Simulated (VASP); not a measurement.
OSZICAR of a VASP run on Hg:

File OSZICAR:
```
       N       E                     dE             d eps       ncg     rms           ort
SDA:   1    -0.619049496845E-02   -0.61905E-02    0.00000E+00    10   0.246E-01   0.000E+00
CGA:   2    -0.101232719478E-01   -0.39328E-02   -0.39339E-02    10   0.257E-02   0.581E-04
CGA:   3    -0.108170704066E-01   -0.69380E-03   -0.69432E-03    10   0.127E-03  -0.721E-05
CGA:   4    -0.108609283905E-01   -0.43858E-04   -0.44460E-04    10   0.177E-04  -0.402E-05
CGA:   5    -0.108663790882E-01   -0.54507E-05   -0.55192E-05    10   0.198E-05  -0.663E-06
SDA:   6    -0.108671130758E-01   -0.73399E-06   -0.86293E-06    10   0.899E-06  -0.576E-06
   1 F= -.10867113E-01 E0= -.10867113E-01  d E =-.104356E-14  mag=     0.0000
```

Q: Which electronic solver shows in the log?

A: It is steepest descent (the opening step of the all-band solvers) and then all-band conjugate gradients (ALGO = All or Conjugate). The INCAR had ALGO = All.

Q: How was spin treated?

A: Collinear spin (ISPIN = 2): the summary line carries one mag value, 0.00 μB in the cell.

Q: Can the final energy be trusted as converged?

A: The calculation finished and met its thresholds. It stopped with EDIFF = 1E-6, NELM = 200 (PW91 GGA, plane waves, VASP's PBE PAW potentials (set 64)). The atom is in its closed-shell singlet ground state.

The cell is a free atom in a box. The total moment is held at zero (NUPDOWN = 0), which suits mercury's filled 5d and 6s shells.
